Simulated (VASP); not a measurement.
These are PBE GGA, VASP's PBE PAW potentials (set 64) (plane waves; VASP) values and carry that method's errors.

Gaps are without spin-orbit coupling.

The volume per atom is 37.64 Å³/atom and the band gap (over mesh and band path) comes out as 2.21 eV. The smallest direct gap (over mesh and band path) is 2.21 eV.

### Question
Which relaxed crystal gives these values?
A) HfO2, Fm-3m (225)
B) CsPbCl3, Pm-3m (221)
C) Mg2Si, Fm-3m (225)
D) ZrS2, P-3m1 (164)

### Answer
B, CsPbCl3, Pm-3m (221)
